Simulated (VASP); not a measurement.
# Na2Al2Ge2I (a cell with a defect) in VASP: single point with PBE

Aim: the single point of Na2Al2Ge2I (a cell with a defect) with PBE.

All numbers are computed with VASP 6.6.1; they aren't measurements. Logs are shortened: lines on timing, memory, paths and dates and some standing lists are left out, and cuts for length are marked.

### Step 1. Starting point

The cell holds a defect, 7 atoms: a = 4.754 Å, b = 4.647 Å, c = 8.673 Å, α = 90.00°, β = 89.36°, γ = 88.09°.

The cell was built by a generator and needn't be a form met in nature.

### Step 2. Single point, PBE

Input file INCAR:

```
ALGO     = Fast           # electronic algorithm
EDIFF    = 1E-6           # SCF threshold, eV
ENCUT    = 520            # plane-wave cutoff, eV
GGA      = PE             # functional
ISIF     = 2              # what is computed and relaxed
ISMEAR   = -1             # smearing method
LASPH    = T              # aspherical terms in the spheres
LCHARG   = F              # write CHGCAR
LREAL    = F              # projectors in reciprocal space
LWAVE    = F              # write WAVECAR
NBANDS   = 36             # bands
NELM     = 100            # most SCF steps
PREC     = Accurate       # precision mode
SIGMA    = 0.1            # smearing width, eV
```

Input file KPOINTS:

```
Automatic mesh
0
Gamma
  4 4 2
  0.5 0.5 0.5
```

Input file POSCAR:

```
Na2Al2Ge2I
1.0
    4.7537730000      0.0782390000      0.0268360000
    0.0782390000      4.6459910000     -0.0002640000
    0.0478650000     -0.0004710000      8.6724630000
Na Ge Al I
2 2 2 1
Direct
    0.2658200000      0.2349600000      0.6232300000
    0.7812070000      0.7355990000      0.3743140000
    0.2422250000      0.2524040000      0.2156460000
    0.7637550000      0.7163750000      0.7818390000
    0.7387810000      0.2551420000      0.9888200000
    0.2944180000      0.7771630000      0.0035330000
    0.7511860000      0.2270040000      0.5107930000
```

Potentials or basis: VASP PAW PBE potentials, release 64 (Na_pv, Ge_d, Al, I).

Launch:

```console
> cat potpaw_PBE.64/Na_pv/POTCAR potpaw_PBE.64/Ge_d/POTCAR potpaw_PBE.64/Al/POTCAR potpaw_PBE.64/I/POTCAR > POTCAR
> mpirun -np 1 vasp_std > vasp.out
```

OUTCAR:

```text
EDIFF = 1E-6
   ENCUT = 520
   GGA = PE
   ISIF = 2
   ISMEAR = -1
   LASPH = T
   LREAL = F
   NELM = 100
   PREC = Accurate

 ion  position               nearest neighbor table
   1  0.266  0.235  0.623-   7 2.49   7 2.65
   2  0.781  0.736  0.374-   7 2.57   7 2.65
   3  0.242  0.252  0.216-   6 2.88   5 3.06   6 3.07   5 3.11
   4  0.764  0.716  0.782-   5 2.80   6 2.94   5 3.08
   5  0.739  0.255  0.989-   4 2.80   3 3.06   4 3.08   3 3.11   6 3.12   6 3.16
   6  0.294  0.777  0.004-   3 2.88   4 2.94   3 3.07   5 3.12   5 3.16
   7  0.751  0.227  0.511-   1 2.49   2 2.57   1 2.65   2 2.65

  LATTYP: Found a triclinic cell.
 ALAT       =     6.5364907197
 B/A-ratio  =     0.7108783500
 C/A-ratio  =     1.3267968199
 COS(alpha) =     0.0000181863
 COS(beta)  =     0.0081316478
 COS(gamma) =     0.6866651900

  Lattice vectors:

 A1 = (  -4.6755340000,   4.5677520000,  -0.0271000000)
 A2 = (   0.0782390000,   4.6459910000,  -0.0002640000)
 A3 = (  -0.0478650000,   0.0004710000,  -8.6724630000)

Analysis of symmetry for initial positions (statically):
=====================================================================
 Subroutine PRICEL returns:
 Original cell was already a primitive cell.

 Routine SETGRP: Setting up the symmetry group for a
 triclinic supercell.

 Subroutine GETGRP returns: Found  1 space group operations
 (whereof  1 operations were pure point group operations)
 out of a pool of  2 trial point group operations.

The static configuration has the point symmetry C_1 .

Analysis of symmetry for dynamics (positions and initial velocities):
=====================================================================
 Subroutine PRICEL returns:
 Original cell was already a primitive cell.

 Routine SETGRP: Setting up the symmetry group for a
 triclinic supercell.

 Subroutine GETGRP returns: Found  1 space group operations
 (whereof  1 operations were pure point group operations)
 out of a pool of  2 trial point group operations.

The dynamic configuration has the point symmetry C_1 .

 Subroutine INISYM returns: Found  1 space group operations
 (whereof  1 operations are pure point group operations),
 and found     1 'primitive' translations

----------------------------------------------------------------------------------------

                                     Primitive cell

  volume of cell :     191.4808

  direct lattice vectors                    reciprocal lattice vectors
     4.753773000  0.078239000  0.026836000     0.210424104 -0.003543631 -0.001161564
     0.078239000  4.645991000 -0.000264000    -0.003543631  0.215299009  0.000031251
     0.047865000 -0.000471000  8.672463000    -0.000651243  0.000017519  0.115311092

  length of vectors
     4.754492533  4.646649737  8.672595100     0.210457145  0.215328172  0.115312932

  position of ions in fractional coordinates (direct lattice)
     0.265820000  0.234960000  0.623230000
     0.781207000  0.735599000  0.374314000
     0.242225000  0.252404000  0.215646000
     0.763755000  0.716375000  0.781839000
     0.738781000  0.255142000  0.988820000
     0.294418000  0.777163000  0.003533000
     0.751186000  0.227004000  0.510793000

  ion indices of the primitive-cell ions
   primitive index   ion index
                 1           1
                 2           2
                 3           3
                 4           4
                 5           5
                 6           6
                 7           7

----------------------------------------------------------------------------------------

 KPOINTS: Automatic mesh

Automatic generation of k-mesh.
 Grid dimensions read from file:
 generate k-points for:    4    4    2

 Generating k-lattice:

  Cartesian coordinates                     Fractional coordinates (reciprocal lattice)
     0.052606026 -0.000885908 -0.000290391     0.250000000  0.000000000  0.000000000
    -0.000885908  0.053824752  0.000007813    -0.000000000  0.250000000  0.000000000
    -0.000325621  0.000008760  0.057655546     0.000000000 -0.000000000  0.500000000

  Length of vectors
     0.052614286  0.053832043  0.057656466

  Shift w.r.t. Gamma in fractional coordinates (k-lattice)
     0.500000000  0.500000000  0.500000000

 Subroutine IBZKPT returns following result:
 ===========================================

 Found     16 irreducible k-points:

 Following reciprocal coordinates:
            Coordinates               Weight
  0.125000  0.125000  0.250000      2.000000
  0.375000  0.125000  0.250000      2.000000
 -0.375000  0.125000  0.250000      2.000000
 -0.125000  0.125000  0.250000      2.000000
  0.125000  0.375000  0.250000      2.000000
  0.375000  0.375000  0.250000      2.000000
[... 8 lines left out ...]
 -0.375000 -0.125000  0.250000      2.000000
 -0.125000 -0.125000  0.250000      2.000000
   k-points           NKPTS =     16   k-points in BZ     NKDIM =     16   number of bands    NBANDS=     36
   number of dos      NEDOS =    301   number of ions     NIONS =      7
   total plane-waves  NPLWV =  90720
   dimension x,y,z NGX =    36 NGY =   36 NGZ =   70
   dimension x,y,z NGXF=    72 NGYF=   72 NGZF=  140
   ions per type =               2   2   2   1
   NGX,Y,Z   is equivalent  to a cutoff of  12.59, 12.88, 13.42 a.u.
   NGXF,Y,Z  is equivalent  to a cutoff of  25.18, 25.76, 26.84 a.u.
 SYSTEM =  unknown system
   PREC   = accura    normal or accurate (medium, high low for compatibility)
   ISTART =      0    job   : 0-new  1-cont  2-samecut
   ICHARG =      2    charge: 1-file 2-atom 10-const
   ISPIN  =      1    spin polarized calculation?
   LNONCOLLINEAR =      F non collinear calculations
   LSORBIT =      F    spin-orbit coupling
   LASPH  =      T    aspherical Exc in radial PAW
   ENCUT  =  520.0 eV  38.22 Ry    6.18 a.u.   8.84  8.64 16.13*2*pi/ulx,y,z
   NELM   =    100;   NELMIN=  2; NELMDL= -5     # of ELM steps
   EDIFF  = 0.1E-05   stopping-criterion for ELM
   LREAL  =      F    real-space projection
   EDIFFG = 0.1E-04   stopping-criterion for IOM
   NSW    =      0    number of steps for IOM
   IBRION =     -1    ionic relax: 0-MD 1-quasi-New 2-CG
   NFREE  =      0    steps in history (QN), initial steepest desc. (CG)
   ISIF   =      2    stress and relaxation
   ISYM   =      2    0-nonsym 1-usesym 2-fastsym
   POTIM  = 0.5000    time-step for ionic-motion
   TEBEG  =    0.0;   TEEND  =   0.0 temperature during run
   PSTRESS=    0.0 pullay stress
   NELECT =      55.0000    total number of electrons
   NUPDOWN=      -1.0000    fix difference up-down
   EMIN   =  10.00;   EMAX   =-10.00  energy-range for DOS
   EFERMI =   0.00;   METHOD = LEGACY
   ISMEAR =    -1;   SIGMA  =   0.10  broadening in eV -4-tet -1-fermi 0-gaus
   EFERMI_NEDOS =   21; number of points for ismear=-14 and -15
   IALGO  =     68    algorithm
   IMIX   =      4    mixing-type and parameters
     AMIX     =   0.40;   BMIX     =  1.00
     AMIX_MAG =   1.60;   BMIX_MAG =  1.00
  volume/ion in A,a.u.               =      27.35       184.60
  Fermi-wavevector in a.u.,A,eV,Ry     =   1.080158  2.041203 15.874479  1.166741
  Thomas-Fermi vector in A             =   2.216142
   LORBIT       =      0    0 simple, 1 ext, 2 COOP (PROOUT), +10 PAW based schemes
   GGA     = PE    functional components
   LHFCALC =     F    Hartree Fock is set to
   AEXX    =    0.0000 exact exchange contribution
   IVDW    =     0    specifies the selected vdW correction
   LEPSILON=     F    determine dielectric tensor
   LRPA    =     F    only Hartree local field effects (RPA)
 non-spin polarized calculation
 RMM-DIIS sequential band-by-band and
  energy-cutoff  :      520.00
  volume of cell :      191.48
 maximum number of plane-waves:      5171
   NGX = 17   NGY = 17   NGZ = 33

 number of electron      55.0000013 magnetization

 Free energy of the ion-electron system (eV)
  ---------------------------------------------------
  ext. energy  EPLUGINS =         0.00000000
  ---------------------------------------------------
  free energy    TOTEN  =       -19.22665862 eV

  energy without entropy =      -19.09953103  energy(sigma->0) =      -19.16309483

 E-fermi :   3.3786     XC(G=0):  -8.4769

 val. band max:        3.3717304680   @ k =   0.1250  -0.3750   0.2500
 cond. band min:       3.4040945080   @ k =  -0.3750   0.1250   0.2500
 fundamental gap:      0.0323640400
 Fermi energy:         3.3785874375

 k-point     1 :       0.1250    0.1250    0.2500
  band No.  band energies     occupation
      1     -21.4353      2.00000
      2     -21.3583      2.00000
      3     -21.3558      2.00000
      4     -21.2995      2.00000
      5     -21.2593      2.00000
      6     -21.2511      2.00000
[... 28 lines left out ...]
     35       7.0800      0.00000
     36       7.3312      0.00000

 k-point     2 :       0.3750    0.1250    0.2500
  band No.  band energies     occupation
      1     -21.4454      2.00000
      2     -21.3576      2.00000
      3     -21.3553      2.00000
      4     -21.2997      2.00000
      5     -21.2590      2.00000
      6     -21.2519      2.00000
[... 28 lines left out ...]
     35       7.5398      0.00000
     36       8.0853      0.00000

 k-point     3 :      -0.3750    0.1250    0.2500
  band No.  band energies     occupation
      1     -21.4454      2.00000
      2     -21.3577      2.00000
      3     -21.3552      2.00000
      4     -21.2997      2.00000
      5     -21.2589      2.00000
      6     -21.2519      2.00000
[... 28 lines left out ...]
     35       7.6368      0.00000
     36       8.0729      0.00000
[... 430 lines left out ...]
 k-point    15 :      -0.3750   -0.1250    0.2500
  band No.  band energies     occupation
      1     -21.4454      2.00000
      2     -21.3577      2.00000
      3     -21.3553      2.00000
      4     -21.2997      2.00000
      5     -21.2590      2.00000
      6     -21.2519      2.00000
[... 28 lines left out ...]
     35       7.7197      0.00000
     36       7.9470      0.00000

 k-point    16 :      -0.1250   -0.1250    0.2500
  band No.  band energies     occupation
      1     -21.4353      2.00000
      2     -21.3583      2.00000
      3     -21.3558      2.00000
      4     -21.2995      2.00000
      5     -21.2593      2.00000
      6     -21.2511      2.00000
[... 28 lines left out ...]
     35       7.1689      0.00000
     36       7.3562      0.00000

------------------------ aborting loop because EDIFF is reached ----------------------------------------

  FORCE on cell =-STRESS in cart. coord.  units (eV):
  Direction    XX          YY          ZZ          XY          YZ          ZX
  --------------------------------------------------------------------------------------
  -------------------------------------------------------------------------------------
  Total        1.3672945      0.4831706      1.3546028      0.2324353      0.2991650     -1.1551739
  in kB       11.4405608      4.0428328     11.3343656      1.9448551      2.5032028     -9.6656846
  external PRESSURE =       8.9392530 kB  Pullay stress =       0.0000000 kB

 VOLUME and BASIS-vectors are now :
 -----------------------------------------------------------------------------
  energy-cutoff  :      520.00
  volume of cell :      191.48
      direct lattice vectors                 reciprocal lattice vectors
     4.753773000  0.078239000  0.026836000     0.210424104 -0.003543631 -0.001161564
     0.078239000  4.645991000 -0.000264000    -0.003543631  0.215299009  0.000031251
     0.047865000 -0.000471000  8.672463000    -0.000651243  0.000017519  0.115311092

 POSITION                                       TOTAL-FORCE (eV/Angst)
 -----------------------------------------------------------------------------------
      1.31186      1.11213      5.41201        -0.988052      0.016184      1.739652
      3.78915      3.47853      3.26699         0.129724     -0.415132     -1.795979
      1.18155      1.19152      1.87662         0.189303      0.027395     -1.625572
      3.72419      3.38766      6.80078         0.002744      0.111341      1.682787
      3.57929      1.24272      8.59526         0.011218     -0.075856      0.185485
      1.46057      3.63373      0.03834        -0.008967     -0.034231      0.131147
      3.61318      1.11319      4.44993         0.664032      0.370299     -0.317519
 -----------------------------------------------------------------------------------
    total drift:                                0.000614      0.000451      0.000813

  FREE ENERGIE OF THE ION-ELECTRON SYSTEM (eV)
  ---------------------------------------------------
  free  energy   TOTEN  =       -19.2266586239 eV

  energy  without entropy=      -19.0995310284  energy(sigma->0) =      -19.16309483
```

It took 84 s on 1 thread of Intel Xeon 6975P-C (Granite Rapids), shared host; peak memory 0.35 GiB.

Results:

```yaml
Free_energy: -19.2267 eV
Pressure: 0.9 GPa
Largest_force: 2.001 eV/Å
Band_gap_on_the_k_mesh: none (metal or under the smearing width)
```

Forces in eV/Å, atoms in the order of the input:
```
Na  -0.988  0.016  1.740
Na   0.130 -0.415 -1.796
Ge   0.189  0.027 -1.626
Ge   0.003  0.111  1.683
Al   0.011 -0.076  0.185
Al  -0.009 -0.034  0.131
I    0.664  0.370 -0.318
```

Caveat: the k mesh is coarse (spacing up to 0.36 Å⁻¹), so the values aren't converged; an odd number of electrons without spin polarisation forces a metal; a magnetic or distorted state may lie lower. Spin-orbit coupling is left out, which matters for the levels of I.
